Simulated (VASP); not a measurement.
These are PBEsol GGA with spin-orbit coupling, VASP's PBE PAW potentials (set 64) (plane waves; VASP) values and carry that method's errors.

VASP ran on this input.

**KPOINTS**
```
Regular mesh
0
G
  6 6 6
0 0 0
```

**INCAR**
```
! general
SYSTEM         =  Hf2Ni
PREC           =  Accurate
ENCUT          =  300
LREAL          =  .FALSE.
LASPH          =  .TRUE.

! electronic loop
EDIFF          =  1E-6
NELM           =  100
ALGO           =  Normal
LMAXMIX        =  6

! smearing
ISMEAR         =  -1
SIGMA          =  0.1

! functional
GGA            =  PS
GGA_COMPAT     =  .FALSE.

! spin
MAGMOM         =  18*0.0
LSORBIT        =  .TRUE.
LNONCOLLINEAR  =  .TRUE.

! ions
ISIF           =  2

! output
LWAVE          =  .FALSE.
LCHARG         =  .FALSE.
LORBIT         =  11
```

POSCAR:
```
Hf2Ni
1
   -3.1778700000     3.1778700000     2.6180400000
    3.1778700000    -3.1778700000     2.6180400000
    3.1778700000     3.1778700000    -2.6180400000
Hf Ni
4 2
Direct
  0.8343900000   0.6656100000   0.5000000000
  0.1656100000   0.3343900000   0.5000000000
  0.6656100000   0.1656100000   0.8312200000
  0.3343900000   0.8343900000   0.1687800000
  0.7500000000   0.7500000000   0.0000000000
  0.2500000000   0.2500000000   0.0000000000
```

POTCAR, in this order: Hf_pv Ni (PBE.64 set). Program: vasp_ncl.

At this cut-off the stress carries a Pulay error, which pulls relaxed volumes low.

What does the run give for the energy per atom (σ→0), pressure, largest force, band gap (on the k-mesh)?

- energy per atom (σ→0): -951.6 kJ/mol-atom
- band gap (on the k-mesh): none (metal, semimetal or under 0.01 eV)
- pressure: -3.49 GPa
- largest force: 0.097 eV/Å

**OSZICAR**
```
...
DAV:  17    -0.592781724784E+02    0.60234E-02   -0.47701E-02  5968   0.200E+00    0.582E-01
DAV:  18    -0.592778362793E+02    0.33620E-03   -0.51285E-03  5336   0.552E-01    0.506E-01
DAV:  19    -0.592777867492E+02    0.49530E-04   -0.27156E-04  5816   0.809E-02    0.299E-01
DAV:  20    -0.592777647540E+02    0.21995E-04   -0.22320E-05  6464   0.319E-02    0.170E-01
DAV:  21    -0.592777480311E+02    0.16723E-04   -0.31099E-05  5256   0.548E-02    0.101E-01
DAV:  22    -0.592777480545E+02   -0.23426E-07   -0.10651E-05  4600   0.176E-02    0.493E-02
DAV:  23    -0.592777480042E+02    0.50318E-07   -0.51352E-07  2552   0.567E-03
   1 F= -.59277748E+02 E0= -.59177410E+02  d E =-.200676E+00  mag=    -0.0000     0.0000    -0.0000
```

The structure comes from a computed database's Hf2Ni entry (I4/mcm); how it stands against other phases isn't given here. The cell was not relaxed at this level. The run is one of a series of settings (GGA_COMPAT = .FALSE., LNONCOLLINEAR = .TRUE., LSORBIT = .TRUE., MAGMOM = 0.0 0.0 0.0 0.0 0.0 0.0 0.0 0.0 0.0 0.0 0.0 0.0 0.0 0.0 0.0 0.0 0.0 0.0, program vasp_ncl against the base run), some of them coarse on purpose.
